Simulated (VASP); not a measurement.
These are SCAN meta-GGA, VASP's PBE PAW potentials (set 64) (plane waves; VASP) values and carry that method's errors.

VASP ran on this input.

File POSCAR:
```
MoTe2
1
    1.7575939846    -3.0442416613    -0.0000000000
    1.7575939846     3.0442416613     0.0000000000
   -0.0000000000    -0.0000000000    14.5918322776
Te Mo
4 2
Direct
  0.3333330000   0.6666670000   0.8730241155
  0.6666670000   0.3333330000   0.3730241155
  0.6666670000   0.3333330000   0.1269758845
  0.3333330000   0.6666670000   0.6269758845
  0.3333330000   0.6666670000   0.2500000000
  0.6666670000   0.3333330000   0.7500000000
```

File KPOINTS:
```
K-points
0
G
 7 7 2
```

### INCAR
```
# general
SYSTEM =MoTe2
PREC   =Accurate
ENCUT  =520
LREAL  =.FALSE.
LASPH  =.TRUE.

# electronic loop
EDIFF  =1E-6
NELM   =100
ALGO   =Normal
LMAXMIX=4
LMIXTAU=.TRUE.

# smearing
ISMEAR =0
SIGMA  =0.05

# functional
METAGGA=SCAN

# ions
IBRION =2
NSW    =60
ISIF   =3
EDIFFG =-0.02

# output
LWAVE  =.FALSE.
LCHARG =.FALSE.
```

POTCAR, in this order: Te Mo_sv (PBE.64 set). Program: vasp_std.

Task: What will the output report for the number of irreducible k-points (NKPTS), largest plane-wave count, number of space-group operations, FFT grid (NGX, NGY, NGZ)?

Result: 
```
Property                                       Result
--------------------------------------  -------------
number of irreducible k-points (NKPTS)             16
largest plane-wave count                         4266
number of space-group operations                   24
FFT grid (NGX, NGY, NGZ)                28 × 28 × 112
```

The compound is MoTe2 in the 2H layered structure. It was relaxed first. The start is the result of an earlier pass.
